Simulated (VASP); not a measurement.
Given:

```
CELL_PARAMETERS angstrom
      0.00000     1.95574     1.95574
      1.95574     0.00000     1.95574
      1.95574     1.95574     0.00000
ATOMIC_POSITIONS crystal
  Pd 0.00000 0.00000 0.00000
```

These are r2SCAN meta-GGA, VASP's PBE PAW potentials (set 64) (plane waves; VASP) values and carry that method's errors. Numerical set-up: 480 eV cut-off, 20×20×20 Γ-centred mesh, first-order Methfessel-Paxton smearing of 0.10 eV, potentials Pd.

Stress in GPa, positive for a compressed cell; the cube axes lie along x, y and z, and the ions stay on their sites.

| strain | σxx | σyy | σzz |
|---|---|---|---|
| none | 0.11 | 0.11 | 0.11 |
| εzz = +0.5 % | -0.73 | -0.73 | -0.94 |
| εzz = -0.5 % | 0.99 | 0.99 | 1.20 |
| εzz = +1.0 % | -1.54 | -1.54 | -1.97 |
| εzz = -1.0 % | 1.90 | 1.90 | 2.31 |
| εzz = +1.5 % | -2.32 | -2.32 | -2.96 |
| εzz = -1.5 % | 2.85 | 2.85 | 3.47 |
| εzz = +2.0 % | -3.07 | -3.07 | -3.93 |
| εzz = -2.0 % | 3.83 | 3.83 | 4.66 |

Fit C11 and C12 to these rows, and predict the stress for εzz = +3.0 %.

Least squares on Δσ_i = −C11 ε_i − C12 (ε_j + ε_k) over all components shown gives C11 = 214 GPa and C12 = 172 GPa, and so σxx, σyy, σzz = -5.06, -5.06, -6.32 GPa. The run gave -4.47, -4.47, -5.75 GPa; the difference holds the non-linear terms and numerical noise.

Left out are shears, moved atoms, failed runs and, from the fit, strains over 2.5 %.

The compound is Pd in the fcc structure.
